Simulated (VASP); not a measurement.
# Ba2SeS (P4/mmm) in VASP: single point with LDA

Aim: the single point of Ba2SeS with LDA.

Program: VASP 6.6.1. These are calculated values, not measurements. Logs are shortened: lines on timing, memory, paths and dates and some standing lists are left out, and cuts for length are marked.

## 1. The cell of the first run

Symmetry: P4/mmm, No. 123, tetragonal system. Conventional cell: a = 4.624 Å, b = 4.624 Å, c = 6.541 Å, α = 90.00°, β = 90.00°, γ = 90.00°. Within 4.3 Å of S (site symmetry 4/mmm) lie 6 Ba at 3.27 Å. Within 4.3 Å of Ba (site symmetry 4/mmm) lie 4 Se at 3.27 Å and 2 S at 3.27 Å. Within 4.3 Å of Ba (site symmetry 4/mmm) lie 4 S at 3.27 Å and 2 Se at 3.27 Å. Within 4.3 Å of Se (site symmetry 4/mmm) lie 6 Ba at 3.27 Å.

## 2. Single point, LDA

INCAR reads:

```
PREC = Accurate
ENCUT = 500
EDIFF = 1E-6
ISMEAR = 0
SIGMA = 0.01
LREAL = F
LASPH = T
NELM = 120
ALGO = Normal
ISIF = 2
LWAVE = F
LCHARG = F
GGA = CA
NBANDS = 24
GGA_COMPAT = F
```

KPOINTS reads:

```
Automatic mesh
0
Gamma
  4 4 2
```

POSCAR reads:

```
Ba2SeS
1.0
    4.6244860781      0.0000000000      0.0000000000
    0.0000000000      4.6244860781      0.0000000000
    0.0000000000      0.0000000000      6.5412104335
S Ba Se
1 2 1
Direct
    0.0000000000      0.0000000000      0.0000000000
    0.0000000000      0.0000000000      0.5000000000
    0.5000000000      0.5000000000      0.0000000000
    0.5000000000      0.5000000000      0.5000000000
```

Potentials or basis: VASP PAW LDA potentials, release 64 (S, Ba_sv, Se).

Launch:

```
$ cat potpaw_LDA.64/S/POTCAR potpaw_LDA.64/Ba_sv/POTCAR potpaw_LDA.64/Se/POTCAR > POTCAR
$ mpirun -np 1 vasp_std > vasp.out
```

OUTCAR:

```text
PREC = Accurate
   ENCUT = 500
   EDIFF = 1E-6
   ISMEAR = 0
   LREAL = F
   LASPH = T
   NELM = 120
   ISIF = 2
   GGA = CA

 ion  position               nearest neighbor table
   1  0.000  0.000  0.000-   3 3.27   3 3.27   3 3.27   3 3.27   2 3.27   2 3.27
   2  0.000  0.000  0.500-   4 3.27   4 3.27   4 3.27   4 3.27   1 3.27   1 3.27   3 4.62   3 4.62
                             3 4.62   3 4.62   3 4.62   3 4.62   3 4.62   3 4.62
   3  0.500  0.500  0.000-   1 3.27   1 3.27   1 3.27   1 3.27   4 3.27   4 3.27   2 4.62   2 4.62
                             2 4.62   2 4.62   2 4.62   2 4.62   2 4.62   2 4.62
   4  0.500  0.500  0.500-   2 3.27   2 3.27   2 3.27   2 3.27   3 3.27   3 3.27

  LATTYP: Found a simple tetragonal cell.
 ALAT       =     4.6244860781
 C/A-ratio  =     1.4144729432

  Lattice vectors:

 A1 = (   4.6244860781,   0.0000000000,   0.0000000000)
 A2 = (   0.0000000000,   4.6244860781,   0.0000000000)
 A3 = (   0.0000000000,   0.0000000000,   6.5412104335)

Analysis of symmetry for initial positions (statically):
=====================================================================
 Subroutine PRICEL returns:
 Original cell was already a primitive cell.

 Routine SETGRP: Setting up the symmetry group for a
 simple tetragonal supercell.

 Subroutine GETGRP returns: Found 16 space group operations
 (whereof 16 operations were pure point group operations)
 out of a pool of 16 trial point group operations.

The static configuration has the point symmetry D_4h.

Analysis of symmetry for dynamics (positions and initial velocities):
=====================================================================
 Subroutine PRICEL returns:
 Original cell was already a primitive cell.

 Routine SETGRP: Setting up the symmetry group for a
 simple tetragonal supercell.

 Subroutine GETGRP returns: Found 16 space group operations
 (whereof 16 operations were pure point group operations)
 out of a pool of 16 trial point group operations.

The dynamic configuration has the point symmetry D_4h.

 Subroutine INISYM returns: Found 16 space group operations
 (whereof 16 operations are pure point group operations),
 and found     1 'primitive' translations

----------------------------------------------------------------------------------------

                                     Primitive cell

  volume of cell :     139.8895

  direct lattice vectors                    reciprocal lattice vectors
     4.624486078  0.000000000  0.000000000     0.216240244  0.000000000  0.000000000
     0.000000000  4.624486078  0.000000000     0.000000000  0.216240244  0.000000000
     0.000000000  0.000000000  6.541210433     0.000000000  0.000000000  0.152876904

  length of vectors
     4.624486078  4.624486078  6.541210433     0.216240244  0.216240244  0.152876904

  position of ions in fractional coordinates (direct lattice)
     0.000000000  0.000000000  0.000000000
     0.000000000  0.000000000  0.500000000
     0.500000000  0.500000000  0.000000000
     0.500000000  0.500000000  0.500000000

  ion indices of the primitive-cell ions
   primitive index   ion index
                 1           1
                 2           2
                 3           3
                 4           4

----------------------------------------------------------------------------------------

 KPOINTS: Automatic mesh

Automatic generation of k-mesh.
 Grid dimensions read from file:
 generate k-points for:    4    4    2

 Generating k-lattice:

  Cartesian coordinates                     Fractional coordinates (reciprocal lattice)
     0.054060061  0.000000000  0.000000000     0.250000000  0.000000000  0.000000000
     0.000000000  0.054060061  0.000000000     0.000000000  0.250000000  0.000000000
     0.000000000  0.000000000  0.076438452     0.000000000  0.000000000  0.500000000

  Length of vectors
     0.054060061  0.054060061  0.076438452

  Shift w.r.t. Gamma in fractional coordinates (k-lattice)
     0.000000000  0.000000000  0.000000000

 Subroutine IBZKPT returns following result:
 ===========================================

 Found     12 irreducible k-points:

 Following reciprocal coordinates:
            Coordinates               Weight
  0.000000  0.000000  0.000000      1.000000
  0.250000  0.000000  0.000000      4.000000
  0.500000  0.000000  0.000000      2.000000
  0.250000  0.250000  0.000000      4.000000
  0.500000  0.250000  0.000000      4.000000
  0.500000  0.500000  0.000000      1.000000
  0.000000  0.000000  0.500000      1.000000
  0.250000  0.000000  0.500000      4.000000
  0.500000  0.000000  0.500000      2.000000
  0.250000  0.250000  0.500000      4.000000
  0.500000  0.250000  0.500000      4.000000
  0.500000  0.500000  0.500000      1.000000
   k-points           NKPTS =     12   k-points in BZ     NKDIM =     12   number of bands    NBANDS=     24
   number of dos      NEDOS =    301   number of ions     NIONS =      4
   total plane-waves  NPLWV =  62208
   dimension x,y,z NGX =    36 NGY =   36 NGZ =   48
   dimension x,y,z NGXF=    72 NGYF=   72 NGZF=   96
   ions per type =               1   2   1
   NGX,Y,Z   is equivalent  to a cutoff of  12.94, 12.94, 12.20 a.u.
   NGXF,Y,Z  is equivalent  to a cutoff of  25.88, 25.88, 24.40 a.u.
 SYSTEM =  unknown system
   PREC   = accura    normal or accurate (medium, high low for compatibility)
   ISTART =      0    job   : 0-new  1-cont  2-samecut
   ICHARG =      2    charge: 1-file 2-atom 10-const
   ISPIN  =      1    spin polarized calculation?
   LNONCOLLINEAR =      F non collinear calculations
   LSORBIT =      F    spin-orbit coupling
   LASPH  =      T    aspherical Exc in radial PAW
   ENCUT  =  500.0 eV  36.75 Ry    6.06 a.u.   8.43  8.43 11.93*2*pi/ulx,y,z
   NELM   =    120;   NELMIN=  2; NELMDL= -5     # of ELM steps
   EDIFF  = 0.1E-05   stopping-criterion for ELM
   LREAL  =      F    real-space projection
   EDIFFG = 0.1E-04   stopping-criterion for IOM
   NSW    =      0    number of steps for IOM
   IBRION =     -1    ionic relax: 0-MD 1-quasi-New 2-CG
   NFREE  =      0    steps in history (QN), initial steepest desc. (CG)
   ISIF   =      2    stress and relaxation
   ISYM   =      2    0-nonsym 1-usesym 2-fastsym
   POTIM  = 0.5000    time-step for ionic-motion
   TEBEG  =    0.0;   TEEND  =   0.0 temperature during run
   PSTRESS=    0.0 pullay stress
   NELECT =      32.0000    total number of electrons
   NUPDOWN=      -1.0000    fix difference up-down
   EMIN   =  10.00;   EMAX   =-10.00  energy-range for DOS
   EFERMI =   0.00;   METHOD = LEGACY
   ISMEAR =     0;   SIGMA  =   0.01  broadening in eV -4-tet -1-fermi 0-gaus
   EFERMI_NEDOS =   21; number of points for ismear=-14 and -15
   IALGO  =     38    algorithm
   IMIX   =      4    mixing-type and parameters
     AMIX     =   0.40;   BMIX     =  1.00
     AMIX_MAG =   1.60;   BMIX_MAG =  1.00
  volume/ion in A,a.u.               =      34.97       236.01
  Fermi-wavevector in a.u.,A,eV,Ry     =   1.001221  1.892033 13.639062  1.002443
  Thomas-Fermi vector in A             =   2.133628
   LORBIT       =      0    0 simple, 1 ext, 2 COOP (PROOUT), +10 PAW based schemes
   GGA     = CA    functional components
   LHFCALC =     F    Hartree Fock is set to
   AEXX    =    0.0000 exact exchange contribution
   IVDW    =     0    specifies the selected vdW correction
   LEPSILON=     F    determine dielectric tensor
   LRPA    =     F    only Hartree local field effects (RPA)
 non-spin polarized calculation
 Gauss-broadening in eV      SIGMA  =   0.01
  energy-cutoff  :      500.00
  volume of cell :      139.89
 maximum number of plane-waves:      3579
 NGX is ok and might be reduce to    36
   NGX = 17   NGY = 17   NGZ = 23

 number of electron      32.0000002 magnetization

 Free energy of the ion-electron system (eV)
  ---------------------------------------------------
  ext. energy  EPLUGINS =         0.00000000
  ---------------------------------------------------
  free energy    TOTEN  =       -21.48698823 eV

  energy without entropy =      -21.48698823  energy(sigma->0) =      -21.48698823

 E-fermi :   1.1622     XC(G=0):  -8.8193

 val. band max:        1.0781022244   @ k =   0.0000   0.0000   0.0000
 cond. band min:       2.8929773335   @ k =   0.0000   0.0000   0.0000
 fundamental gap:      1.8148751092
 Fermi energy:         1.1622085424

 k-point     1 :       0.0000    0.0000    0.0000
  band No.  band energies     occupation
      1     -25.2135      2.00000
      2     -25.1666      2.00000
      3     -10.7243      2.00000
      4     -10.4722      2.00000
      5     -10.4722      2.00000
      6     -10.3119      2.00000
[... 16 lines left out ...]
     23       5.5018      0.00000
     24       6.4487      0.00000

 k-point     2 :       0.2500    0.0000    0.0000
  band No.  band energies     occupation
      1     -25.2020      2.00000
      2     -25.1666      2.00000
      3     -10.9285      2.00000
      4     -10.7106      2.00000
      5     -10.6575      2.00000
      6     -10.4258      2.00000
[... 16 lines left out ...]
     23       6.6361      0.00000
     24       6.9584      0.00000

 k-point     3 :       0.5000    0.0000    0.0000
  band No.  band energies     occupation
      1     -25.1871      2.00000
      2     -25.1698      2.00000
      3     -11.2144      2.00000
      4     -10.9571      2.00000
      5     -10.5378      2.00000
      6     -10.4602      2.00000
[... 16 lines left out ...]
     23       6.6197      0.00000
     24       6.6879      0.00000

 k-point     4 :       0.2500    0.2500    0.0000
  band No.  band energies     occupation
      1     -25.1928      2.00000
      2     -25.1648      2.00000
      3     -10.9102      2.00000
      4     -10.6946      2.00000
      5     -10.6072      2.00000
      6     -10.5972      2.00000
[... 16 lines left out ...]
     23       6.3831      0.00000
     24       6.8396      0.00000

 k-point     5 :       0.5000    0.2500    0.0000
  band No.  band energies     occupation
      1     -25.1821      2.00000
      2     -25.1644      2.00000
      3     -10.9992      2.00000
      4     -10.8108      2.00000
      5     -10.5262      2.00000
      6     -10.4701      2.00000
[... 16 lines left out ...]
     23       7.4418      0.00000
     24       7.4934      0.00000

 k-point     6 :       0.5000    0.5000    0.0000
  band No.  band energies     occupation
      1     -25.1771      2.00000
      2     -25.1589      2.00000
      3     -10.7183      2.00000
      4     -10.7183      2.00000
      5     -10.5145      2.00000
      6     -10.4675      2.00000
[... 16 lines left out ...]
     23       7.9652      0.00000
     24       7.9948      0.00000

 k-point     7 :       0.0000    0.0000    0.5000
  band No.  band energies     occupation
      1     -25.1978      2.00000
      2     -25.1818      2.00000
      3     -10.9486      2.00000
      4     -10.7166      2.00000
      5     -10.4090      2.00000
      6     -10.4090      2.00000
[... 16 lines left out ...]
     23       6.3236      0.00000
     24       6.3238      0.00000

 k-point     8 :       0.2500    0.0000    0.5000
  band No.  band energies     occupation
      1     -25.1923      2.00000
      2     -25.1757      2.00000
      3     -11.2346      2.00000
      4     -10.9672      2.00000
      5     -10.3878      2.00000
      6     -10.3820      2.00000
[... 16 lines left out ...]
     23       6.5346      0.00000
     24       6.5905      0.00000

 k-point     9 :       0.5000    0.0000    0.5000
  band No.  band energies     occupation
      1     -25.1867      2.00000
      2     -25.1695      2.00000
      3     -11.4562      2.00000
      4     -11.1660      2.00000
      5     -10.3713      2.00000
      6     -10.3546      2.00000
[... 16 lines left out ...]
     23       6.9122      0.00000
     24       6.9493      0.00000

 k-point    10 :       0.2500    0.2500    0.5000
  band No.  band energies     occupation
      1     -25.1870      2.00000
      2     -25.1699      2.00000
      3     -11.2206      2.00000
      4     -10.9535      2.00000
      5     -10.5161      2.00000
      6     -10.4714      2.00000
[... 16 lines left out ...]
     23       6.6420      0.00000
     24       6.6628      0.00000

 k-point    11 :       0.5000    0.2500    0.5000
  band No.  band energies     occupation
      1     -25.1818      2.00000
      2     -25.1641      2.00000
      3     -11.2522      2.00000
      4     -10.9927      2.00000
      5     -10.4915      2.00000
      6     -10.4515      2.00000
[... 16 lines left out ...]
     23       7.3341      0.00000
     24       7.4271      0.00000

 k-point    12 :       0.5000    0.5000    0.5000
  band No.  band energies     occupation
      1     -25.1768      2.00000
      2     -25.1586      2.00000
      3     -10.8936      2.00000
      4     -10.6614      2.00000
      5     -10.6210      2.00000
      6     -10.6210      2.00000
[... 16 lines left out ...]
     23       7.2890      0.00000
     24       7.4043      0.00000

------------------------ aborting loop because EDIFF is reached ----------------------------------------

  FORCE on cell =-STRESS in cart. coord.  units (eV):
  Direction    XX          YY          ZZ          XY          YZ          ZX
  --------------------------------------------------------------------------------------
  -------------------------------------------------------------------------------------
  Total       -2.1454283     -2.1454283     -1.3894456      0.0000000      0.0000000      0.0000000
  in kB      -24.5719438    -24.5719438    -15.9135495      0.0000000      0.0000000      0.0000000
  external PRESSURE =     -21.6858124 kB  Pullay stress =       0.0000000 kB

 VOLUME and BASIS-vectors are now :
 -----------------------------------------------------------------------------
  energy-cutoff  :      500.00
  volume of cell :      139.89
      direct lattice vectors                 reciprocal lattice vectors
     4.624486078  0.000000000  0.000000000     0.216240244  0.000000000  0.000000000
     0.000000000  4.624486078  0.000000000     0.000000000  0.216240244  0.000000000
     0.000000000  0.000000000  6.541210433     0.000000000  0.000000000  0.152876904

 POSITION                                       TOTAL-FORCE (eV/Angst)
 -----------------------------------------------------------------------------------
      0.00000      0.00000      0.00000         0.000000      0.000000      0.000000
      0.00000      0.00000      3.27061         0.000000      0.000000      0.000000
      2.31224      2.31224      0.00000         0.000000      0.000000      0.000000
      2.31224      2.31224      3.27061         0.000000      0.000000      0.000000
 -----------------------------------------------------------------------------------
    total drift:                                0.000000      0.000000      0.000000

  FREE ENERGIE OF THE ION-ELECTRON SYSTEM (eV)
  ---------------------------------------------------
  free  energy   TOTEN  =       -21.4869882329 eV

  energy  without entropy=      -21.4869882329  energy(sigma->0) =      -21.48698823
```

Run time: 34 s. Hardware: 1 thread of Intel Xeon 8481C, shared host; peak memory 0.22 GiB.

Results:

| Property | Result |
| --- | --- |
| Free energy | -21.4870 eV |
| Pressure | -2.2 GPa |
| Band gap on the k mesh | 1.81 eV |

Caveat: the k points lie up to 0.48 Å⁻¹ apart; spin-orbit coupling is left out, which moves the levels of the heavy elements. A k mesh can miss the band edges.
